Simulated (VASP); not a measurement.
Input of a VASP 6.6.1 run:

The input INCAR:

```
SYSTEM = NdHf
  ALGO = Normal
  EDIFF = 1E-6
  EDIFFG = -0.08
  ENCUT = 600
  GGA = PE
  IBRION = 2
  ISIF = 3
  ISMEAR = 0
  LASPH = .TRUE.
  LCHARG = .FALSE.
  LREAL = .FALSE.
  LWAVE = .FALSE.
  NELM = 60
  NSW = 36
  PREC = Accurate
  SIGMA = 0.2
```

KPOINTS

```
k-points
0
G
  6 6 6
  0 0 0
```

The input POSCAR:

```
NdHf
1.0
    4.1451688300      0.0000000000      0.0000000000
   -2.0725844200      3.5898215100      0.0000000000
    0.0000000000      0.0000000000      3.2914085700
Nd Hf
1 1
Direct
    0.0000000000      0.0000000000      0.0000000000
    0.6666666700      0.3333333300      0.0000000000
```

Potentials or basis: VASP PAW PBE potentials, release 64 (Nd, Hf_pv).

Command:

```bash
$ cat potpaw_PBE.64/Nd/POTCAR potpaw_PBE.64/Hf_pv/POTCAR > POTCAR
$ mpirun -np 1 vasp_std > vasp.out
```

Predict the relaxed cell.

a = 4.815 Å, b = 4.815 Å, c = 2.743 Å, α = 90.00°, β = 90.00°, γ = 120.00°.

Estimate the relaxed volume.

27.53 Å³/atom.

Estimate the space group after relaxing (to 0.1 Å).

P-6m2 (No. 187).

Final structure:
```xyz
2
Lattice="4.8146 0.0000 0.0000 -2.4073 4.1696 0.0000 0.0000 0.0000 2.7426" Properties=species:S:1:pos:R:3 pbc="T T T"
Nd    0.0000    0.0000    0.0000
Hf    2.4073    1.3899    0.0000
```

Caveat: the electronic state changed during the relaxation; a cell axis changed by over 15 % at a fixed basis, so the end point is rough; spin-orbit coupling is left out, which moves the levels of the heavy elements; semilocal functionals describe open f shells poorly, which spoils levels, moments and volumes. Spin polarisation is off, so any magnetic state and its effect on volume and gap are missing.

The PBE cell relaxation behind this (2 atoms in its input) took 3.6 min (wall time) on one MPI rank of Intel Xeon 6975P-C (Granite Rapids). The host was shared, so the time is rough.
